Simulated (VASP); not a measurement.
Method: SCAN meta-GGA, VASP's PBE PAW potentials (set 64) (plane waves; VASP).

VASP ran on this input.

File POSCAR:
```
PbI2
1
    2.2712606407    -3.9339389839    -0.0000000000
    2.2712606407     3.9339389839     0.0000000000
    0.0000000000    -0.0000000000     6.9582270136
Pb I
1 2
Direct
  0.0000000000   1.0000000000   0.0000000000
  0.3333330000   0.6666670000   0.2674998638
  0.6666670000   0.3333330000   0.7325001362
```

**KPOINTS**
```
kpoints
0
G
  5 5 3
```

**INCAR**
```
ALGO = Normal
EDIFF = 1E-6
EDIFFG = -0.02
ENCUT = 520
IBRION = 2
ISIF = 3
ISMEAR = 0
LASPH = T
LCHARG = F
LMAXMIX = 4
LMIXTAU = T
LREAL = F
LWAVE = F
METAGGA = SCAN
NELM = 100
NSW = 60
PREC = Accurate
SIGMA = 0.05
SYSTEM = PbI2
```

POTCAR, in this order: Pb_d I (PBE.64 set). Program: vasp_std.

Output of the run:

OUTCAR:
```
 ion  position               nearest neighbor table
   1  0.000  0.000  0.000-   2 3.22   3 3.22   3 3.22   2 3.22   3 3.22   2 3.22
   2  0.333  0.667  0.267-   1 3.22   1 3.22   1 3.22
   3  0.667  0.333  0.733-   1 3.22   1 3.22   1 3.22
  LATTYP: Found a hexagonal cell.
 ALAT       =     4.5425214173
 C/A-ratio  =     1.5317983944
 Subroutine PRICEL returns:
 Original cell was already a primitive cell.
 Subroutine GETGRP returns: Found 12 space group operations
The static configuration has the point symmetry D_3d.
The dynamic configuration has the point symmetry D_3d.
 Subroutine INISYM returns: Found 12 space group operations
 Subroutine IBZKPT returns following result:
 Found     12 irreducible k-points:

 Following reciprocal coordinates:
            Coordinates               Weight
  0.000000  0.000000  0.000000      1.000000
  0.200000  0.000000  0.000000      6.000000
  0.400000  0.000000  0.000000      6.000000
  0.200000  0.200000  0.000000      6.000000
  0.400000  0.200000  0.000000      6.000000
  0.000000  0.000000  0.333333      2.000000
  0.200000  0.000000  0.333333      6.000000
...
```

**OSZICAR**
```
...
DAV:  17    -0.151080982461E+03   -0.20499E-03   -0.51210E-04   436   0.253E-01    0.202E-03
DAV:  18    -0.151080998623E+03   -0.16161E-04   -0.42776E-05   436   0.723E-02    0.363E-03
DAV:  19    -0.151080995901E+03    0.27219E-05   -0.10504E-06   406   0.137E-02    0.299E-03
DAV:  20    -0.151080995777E+03    0.12405E-06   -0.61049E-08   234   0.364E-03
   1 F= -.15108100E+03 E0= -.15108100E+03  d E =-.151081E+03
       N       E                     dE             d eps       ncg     rms          rms(c)
DAV:   1    -0.151327837378E+03   -0.24684E+00   -0.88442E+00   538   0.449E+01    0.273E+00
DAV:   2    -0.151127880385E+03    0.19996E+00   -0.43915E-01   510   0.994E+00    0.107E+00
DAV:   3    -0.151068269947E+03    0.59610E-01   -0.20149E-01   478   0.594E+00    0.278E-01
DAV:   4    -0.151086094429E+03   -0.17824E-01   -0.55353E-02   432   0.236E+00    0.258E-01
DAV:   5    -0.151090511935E+03   -0.44175E-02   -0.10270E-02   432   0.822E-01    0.163E-01
DAV:   6    -0.151091947581E+03   -0.14356E-02   -0.36409E-03   432   0.469E-01    0.492E-02
DAV:   7    -0.151091857514E+03    0.90068E-04   -0.20411E-03   432   0.390E-01    0.261E-02
DAV:   8    -0.151092223032E+03   -0.36552E-03   -0.40037E-04   432   0.179E-01    0.380E-03
DAV:   9    -0.151092195159E+03    0.27873E-04   -0.11843E-04   432   0.125E-01    0.416E-03
DAV:  10    -0.151092205197E+03   -0.10038E-04   -0.43854E-06   464   0.218E-02    0.354E-03
DAV:  11    -0.151092208503E+03   -0.33063E-05   -0.29280E-06   434   0.215E-02    0.254E-03
DAV:  12    -0.151092236808E+03   -0.28305E-04   -0.63749E-06   436   0.326E-02    0.154E-03
DAV:  13    -0.151092233281E+03    0.35270E-05   -0.69529E-07   340   0.106E-02    0.123E-03
DAV:  14    -0.151092232767E+03    0.51426E-06   -0.70324E-08   220   0.381E-03
   2 F= -.15109223E+03 E0= -.15109223E+03  d E =-.112370E-01
       N       E                     dE             d eps       ncg     rms          rms(c)
DAV:   1    -0.151096186750E+03   -0.39535E-02   -0.13050E-01   538   0.521E+00    0.343E-01
DAV:   2    -0.151093157526E+03    0.30292E-02   -0.67925E-03   502   0.126E+00    0.132E-01
DAV:   3    -0.151092569463E+03    0.58806E-03   -0.29502E-03   494   0.721E-01    0.370E-02
DAV:   4    -0.151092505885E+03    0.63578E-04   -0.74362E-04   432   0.276E-01    0.300E-02
DAV:   5    -0.151092603074E+03   -0.97188E-04   -0.18693E-04   432   0.107E-01    0.192E-02
DAV:   6    -0.151092475769E+03    0.12730E-03   -0.35970E-05   444   0.430E-02    0.584E-03
DAV:   7    -0.151092507445E+03   -0.31676E-04   -0.13242E-05   434   0.330E-02    0.315E-03
DAV:   8    -0.151092489550E+03    0.17895E-04   -0.28118E-06   340   0.155E-02    0.653E-04
DAV:   9    -0.151092493592E+03   -0.40426E-05   -0.75332E-07   330   0.965E-03    0.405E-04
DAV:  10    -0.151092489878E+03    0.37143E-05   -0.21068E-07   228   0.605E-03    0.261E-04
DAV:  11    -0.151092491166E+03   -0.12883E-05   -0.74218E-08   222   0.379E-03    0.109E-04
DAV:  12    -0.151092490272E+03    0.89417E-06   -0.32099E-08   222   0.224E-03
   3 F= -.15109249E+03 E0= -.15109249E+03  d E =-.114945E-01
       N       E                     dE             d eps       ncg     rms          rms(c)
DAV:   1    -0.151092567143E+03   -0.75977E-04   -0.26305E-03   540   0.743E-01    0.485E-02
DAV:   2    -0.151092468793E+03    0.98350E-04   -0.13626E-04   510   0.178E-01    0.187E-02
DAV:   3    -0.151092439807E+03    0.28985E-04   -0.59117E-05   496   0.102E-01    0.519E-03
DAV:   4    -0.151092460744E+03   -0.20937E-04   -0.14682E-05   432   0.389E-02    0.426E-03
DAV:   5    -0.151092464003E+03   -0.32584E-05   -0.36458E-06   436   0.150E-02    0.272E-03
DAV:   6    -0.151092482706E+03   -0.18703E-04   -0.68707E-07   220   0.630E-03    0.664E-04
DAV:   7    -0.151092478570E+03    0.41356E-05   -0.24753E-07   222   0.428E-03    0.347E-04
DAV:   8    -0.151092480982E+03   -0.24121E-05   -0.61417E-08   220   0.264E-03    0.839E-05
DAV:   9    -0.151092479976E+03    0.10062E-05   -0.36382E-08   222   0.226E-03    0.104E-04
DAV:  10    -0.151092480670E+03   -0.69364E-06   -0.78073E-09   218   0.109E-03
   4 F= -.15109248E+03 E0= -.15109248E+03  d E =-.114849E-01
       N       E                     dE             d eps       ncg     rms          rms(c)
DAV:   1    -0.151093825190E+03   -0.13452E-02   -0.72518E-02   446   0.295E+00    0.164E-01
DAV:   2    -0.151093472402E+03    0.35279E-03   -0.36283E-03   452   0.738E-01    0.742E-02
DAV:   3    -0.151093286397E+03    0.18600E-03   -0.53404E-04   504   0.325E-01    0.240E-02
DAV:   4    -0.151093319116E+03   -0.32719E-04   -0.13898E-04   432   0.157E-01    0.136E-02
DAV:   5    -0.151093347882E+03   -0.28765E-04   -0.73806E-05   432   0.831E-02    0.657E-03
DAV:   6    -0.151093385794E+03   -0.37912E-04   -0.10835E-05   432   0.272E-02    0.351E-03
DAV:   7    -0.151093395848E+03   -0.10054E-04   -0.14454E-06   308   0.140E-02    0.161E-03
DAV:   8    -0.151093400569E+03   -0.47207E-05   -0.15780E-06   338   0.150E-02    0.905E-04
DAV:   9    -0.151093398805E+03    0.17631E-05   -0.50548E-07   304   0.888E-03    0.872E-04
DAV:  10    -0.151093400060E+03   -0.12547E-05   -0.18012E-07   238   0.562E-03    0.259E-04
DAV:  11    -0.151093400448E+03   -0.38752E-06   -0.57765E-08   218   0.341E-03
   5 F= -.15109340E+03 E0= -.15109340E+03  d E =-.919778E-03
       N       E                     dE             d eps       ncg     rms          rms(c)
DAV:   1    -0.151098937204E+03   -0.55371E-02   -0.65285E-01   446   0.889E+00    0.493E-01
DAV:   2    -0.151096702207E+03    0.22350E-02   -0.32705E-02   452   0.220E+00    0.224E-01
DAV:   3    -0.151095212334E+03    0.14899E-02   -0.47277E-03   488   0.966E-01    0.713E-02
DAV:   4    -0.151095290369E+03   -0.78035E-04   -0.13264E-03   432   0.494E-01    0.419E-02
DAV:   5    -0.151095440843E+03   -0.15047E-03   -0.58930E-04   432   0.238E-01    0.198E-02
DAV:   6    -0.151095583896E+03   -0.14305E-03   -0.87526E-05   432   0.772E-02    0.101E-02
DAV:   7    -0.151095616361E+03   -0.32466E-04   -0.14893E-05   534   0.424E-02    0.589E-03
DAV:   8    -0.151095633028E+03   -0.16667E-04   -0.13548E-05   432   0.436E-02    0.212E-03
DAV:   9    -0.151095624603E+03    0.84249E-05   -0.85657E-06   432   0.357E-02    0.252E-03
DAV:  10    -0.151095629003E+03   -0.44001E-05   -0.33804E-06   432   0.227E-02    0.689E-04
DAV:  11    -0.151095630070E+03   -0.10666E-05   -0.26763E-07   244   0.617E-03    0.131E-04
DAV:  12    -0.151095630659E+03   -0.58937E-06   -0.45865E-08   218   0.216E-03
   6 F= -.15109563E+03 E0= -.15109563E+03  d E =-.314999E-02
       N       E                     dE             d eps       ncg     rms          rms(c)
DAV:   1    -0.151108550557E+03   -0.12920E-01   -0.26090E+00   444   0.178E+01    0.989E-01
DAV:   2    -0.151102875918E+03    0.56746E-02   -0.12993E-01   452   0.435E+00    0.455E-01
DAV:   3    -0.151096859910E+03    0.60160E-02   -0.18367E-02   476   0.190E+00    0.144E-01
DAV:   4    -0.151096975906E+03   -0.11600E-03   -0.59013E-03   432   0.107E+00    0.873E-02
DAV:   5    -0.151097574066E+03   -0.59816E-03   -0.20630E-03   432   0.448E-01    0.396E-02
DAV:   6    -0.151097916735E+03   -0.34267E-03   -0.33861E-04   436   0.152E-01    0.188E-02
DAV:   7    -0.151097981107E+03   -0.64373E-04   -0.62184E-05   498   0.897E-02    0.109E-02
DAV:   8    -0.151098009695E+03   -0.28587E-04   -0.43794E-05   432   0.798E-02    0.349E-03
DAV:   9    -0.151097996826E+03    0.12868E-04   -0.30627E-05   432   0.671E-02    0.440E-03
DAV:  10    -0.151098005560E+03   -0.87334E-05   -0.13790E-05   432   0.447E-02    0.116E-03
DAV:  11    -0.151098006915E+03   -0.13554E-05   -0.16637E-06   336   0.153E-02    0.496E-04
DAV:  12    -0.151098008199E+03   -0.12843E-05   -0.18968E-07   254   0.458E-03    0.405E-04
DAV:  13    -0.151098006690E+03    0.15091E-05   -0.10016E-07   232   0.405E-03    0.146E-04
DAV:  14    -0.151098007080E+03   -0.38937E-06   -0.16006E-08   216   0.165E-03
   7 F= -.15109801E+03 E0= -.15109801E+03  d E =-.552641E-02
```

**OUTCAR**
```
------------------------ aborting loop because EDIFF is reached ----------------------------------------
  FORCE on cell =-STRESS in cart. coord.  units (eV):
  Direction    XX          YY          ZZ          XY          YZ          ZX
  --------------------------------------------------------------------------------------
  Total       -0.0354154     -0.0354154      0.0595445      0.0000000      0.0000000      0.0000000
  in kB       -0.4329032     -0.4329032      0.7278476      0.0000000      0.0000000      0.0000000
  external PRESSURE =      -0.0459862 kB  Pullay stress =       0.0000000 kB
  volume of cell :      131.07
      direct lattice vectors                 reciprocal lattice vectors
     2.303504288 -3.989786626 -0.000000000     0.217060590 -0.125319985 -0.000000000
     2.303504288  3.989786626 -0.000000000     0.217060590  0.125319985 -0.000000000
     0.000000000 -0.000000000  7.130882155     0.000000000  0.000000000  0.140235104
 POSITION                                       TOTAL-FORCE (eV/Angst)
 -----------------------------------------------------------------------------------
      2.30350     -3.98979      7.13088         0.000000     -0.000000      0.000000
      2.30350      1.32993      1.86475        -0.000000     -0.000000     -0.019027
      2.30350     -1.32993      5.26613         0.000000      0.000000      0.019027
 -----------------------------------------------------------------------------------
    total drift:                               -0.000000      0.000000      0.000000
  FREE ENERGIE OF THE ION-ELECTRON SYSTEM (eV)
  ---------------------------------------------------
  free  energy   TOTEN  =      -151.0980070796 eV

  energy  without entropy=     -151.0980070796  energy(sigma->0) =     -151.09800708

 reached required accuracy - stopping structural energy minimisation
```
(Selected blocks of OUTCAR.)

**CONTCAR**
```
PbI2
   1.00000000000000
     2.3035042882438010   -3.9897866263603459   -0.0000000000000000
     2.3035042882438010    3.9897866263603459   -0.0000000000000000
     0.0000000000000000   -0.0000000000000000    7.1308821549699672
  Pb              I
     1     2
Direct
     1.0000000000000000    0.0000000000000000    1.0000000000000000
     0.3333330000000032    0.6666669999999968    0.2615038204973356
     0.6666669999999968    0.3333330000000032    0.7384961795026644
```

**OUTCAR**
```
 val. band max:        1.7805214811   @ k =   0.2000   0.0000   0.3333

 cond. band min:       4.4687951806   @ k =   0.0000   0.0000   0.3333


 Fermi energy:         2.0122589680

 k-point     1 :       0.0000    0.0000    0.0000
  band No.  band energies     occupation
      1     -14.5874      2.00000
      2     -14.5872      2.00000
      3     -14.5487      2.00000
      4     -14.5429      2.00000
      5     -14.5426      2.00000
      6     -10.5652      2.00000
      7      -9.8556      2.00000
      8      -5.1903      2.00000
      9       0.8349      2.00000
     10       0.9155      2.00000
     11       0.9155      2.00000
     12       1.0471      2.00000
     13       1.0471      2.00000
     14       1.2151      2.00000
     15       4.6324      0.00000
     16       5.4023      0.00000
     17       5.4026      0.00000
     18       8.7320      0.00000

 k-point     2 :       0.2000    0.0000    0.0000
  band No.  band energies     occupation
      1     -14.6018      2.00000
      2     -14.5847      2.00000
      3     -14.5465      2.00000
      4     -14.5425      2.00000
      5     -14.5396      2.00000
      6     -10.3928      2.00000
      7      -9.7815      2.00000
      8      -5.3287      2.00000
      9      -0.3660      2.00000
     10       0.2563      2.00000
     11       0.4122      2.00000
     12       1.2151      2.00000
     13       1.2631      2.00000
     14       1.7012      2.00000
     15       4.9708      0.00000
     16       5.5659      0.00000
     17       5.6278      0.00000
     18       8.6142      0.00000

 k-point     3 :       0.4000    0.0000    0.0000
  band No.  band energies     occupation
      1     -14.6256      2.00000
      2     -14.5821      2.00000
      3     -14.5489      2.00000
      4     -14.5358      2.00000
      5     -14.5327      2.00000
      6     -10.0235      2.00000
      7      -9.7099      2.00000
      8      -5.6645      2.00000
      9      -0.8959      2.00000
...
```

Energy and stress use the plane-wave basis of the starting cell. Unless said otherwise, spin-orbit coupling is left out, though it shifts the bands of the heavy elements here.

The compound is PbI2 in the 1T layered structure. This run relaxes it. Symmetry was kept, so distortions that lower it aren't found. The start is the result of an earlier pass.
